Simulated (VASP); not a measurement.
A convergence study with VASP on Re (hcp): a few settings are varied, all else stays as given below, so the limit is that of these other settings.

```
CELL_PARAMETERS angstrom
      1.38000    -2.39023     0.00000
      1.38000     2.39023     0.00000
      0.00000     0.00000     4.46000
ATOMIC_POSITIONS crystal
  Re 0.33333 0.66667 0.25000
  Re 0.66667 0.33333 0.75000
```

The numbers are results of PBE GGA, VASP's PBE PAW potentials (set 64) (plane waves; VASP), not measurements. The last row used: 550 eV cut-off, 23×23×12 Γ-centred mesh, second-order Methfessel-Paxton smearing of 0.40 eV, potentials Re.

```json
[
 {"setting": "ISMEAR = -1, SIGMA = 0.01, 8×8×4 mesh", "E (eV/atom)": "-12.4092", "pressure (GPa)": "6.31", "irreducible k-points": "30"},
 {"setting": "ISMEAR = -1, SIGMA = 0.1, 8×8×4 mesh", "E (eV/atom)": "-12.4100", "pressure (GPa)": "6.29", "irreducible k-points": "30"},
 {"setting": "ISMEAR = 0, SIGMA = 0.01, 8×8×4 mesh", "E (eV/atom)": "-12.4091", "pressure (GPa)": "6.29", "irreducible k-points": "30"},
 {"setting": "ISMEAR = 0, SIGMA = 0.05, 8×8×4 mesh", "E (eV/atom)": "-12.4093", "pressure (GPa)": "6.31", "irreducible k-points": "30"},
 {"setting": "ISMEAR = 0, SIGMA = 0.2, 8×8×4 mesh", "E (eV/atom)": "-12.4090", "pressure (GPa)": "6.26", "irreducible k-points": "30"},
 {"setting": "ISMEAR = 1, SIGMA = 0.05, 8×8×4 mesh", "E (eV/atom)": "-12.4093", "pressure (GPa)": "6.34", "irreducible k-points": "30"},
 {"setting": "ISMEAR = 1, SIGMA = 0.2, 8×8×4 mesh", "E (eV/atom)": "-12.4081", "pressure (GPa)": "6.24", "irreducible k-points": "30"},
 {"setting": "ISMEAR = 1, SIGMA = 0.4, 8×8×4 mesh", "E (eV/atom)": "-12.4096", "pressure (GPa)": "6.13", "irreducible k-points": "30"},
 {"setting": "ISMEAR = 2, SIGMA = 0.05, 8×8×4 mesh", "E (eV/atom)": "-12.4092", "pressure (GPa)": "…", "irreducible k-points": "30"},
 {"setting": "ISMEAR = 2, SIGMA = 0.2, 8×8×4 mesh", "E (eV/atom)": "-12.4084", "pressure (GPa)": "6.24", "irreducible k-points": "30"},
 {"setting": "ISMEAR = -1, SIGMA = 0.01, 17×17×9 mesh", "E (eV/atom)": "-12.4232", "pressure (GPa)": "5.65", "irreducible k-points": "165"},
 {"setting": "ISMEAR = -1, SIGMA = 0.1, 17×17×9 mesh", "E (eV/atom)": "-12.4227", "pressure (GPa)": "5.85", "irreducible k-points": "165"},
 {"setting": "ISMEAR = 0, SIGMA = 0.1, 17×17×9 mesh", "E (eV/atom)": "-12.4207", "pressure (GPa)": "5.72", "irreducible k-points": "165"},
 {"setting": "ISMEAR = 1, SIGMA = 0.01, 17×17×9 mesh", "E (eV/atom)": "-12.4232", "pressure (GPa)": "5.64", "irreducible k-points": "165"},
 {"setting": "ISMEAR = 1, SIGMA = 0.1, 17×17×9 mesh", "E (eV/atom)": "-12.4233", "pressure (GPa)": "5.68", "irreducible k-points": "165"},
 {"setting": "ISMEAR = 2, SIGMA = 0.01, 17×17×9 mesh", "E (eV/atom)": "-12.4232", "pressure (GPa)": "5.64", "irreducible k-points": "165"},
 {"setting": "ISMEAR = 2, SIGMA = 0.2, 17×17×9 mesh", "E (eV/atom)": "-12.4235", "pressure (GPa)": "5.63", "irreducible k-points": "165"},
 {"setting": "ISMEAR = -1, SIGMA = 0.01, 23×23×12 mesh", "E (eV/atom)": "-12.4223", "pressure (GPa)": "5.66", "irreducible k-points": "392"},
 {"setting": "ISMEAR = 0, SIGMA = 0.01, 23×23×12 mesh", "E (eV/atom)": "-12.4223", "pressure (GPa)": "5.67", "irreducible k-points": "392"},
 {"setting": "ISMEAR = 0, SIGMA = 0.4, 23×23×12 mesh", "E (eV/atom)": "-12.4212", "pressure (GPa)": "6.10", "irreducible k-points": "392"},
 {"setting": "ISMEAR = 1, SIGMA = 0.05, 23×23×12 mesh", "E (eV/atom)": "-12.4223", "pressure (GPa)": "5.65", "irreducible k-points": "392"},
 {"setting": "ISMEAR = 1, SIGMA = 0.1, 23×23×12 mesh", "E (eV/atom)": "-12.4219", "pressure (GPa)": "5.65", "irreducible k-points": "392"},
 {"setting": "ISMEAR = 2, SIGMA = 0.05, 23×23×12 mesh", "E (eV/atom)": "-12.4219", "pressure (GPa)": "5.66", "irreducible k-points": "392"},
 {"setting": "ISMEAR = 2, SIGMA = 0.4, 23×23×12 mesh", "E (eV/atom)": "-12.4223", "pressure (GPa)": "5.65", "irreducible k-points": "392"}
]
```

Question: Complete the blanks.

Answer: 
- ISMEAR = 2, SIGMA = 0.05, 8×8×4 mesh, pressure (GPa): 6.32

Left out are rungs that failed or repeat a setting and relaxations that didn't move; long series are thinned to 24 rows.

The compound is Re in the hcp structure. The cell was not relaxed at this level.
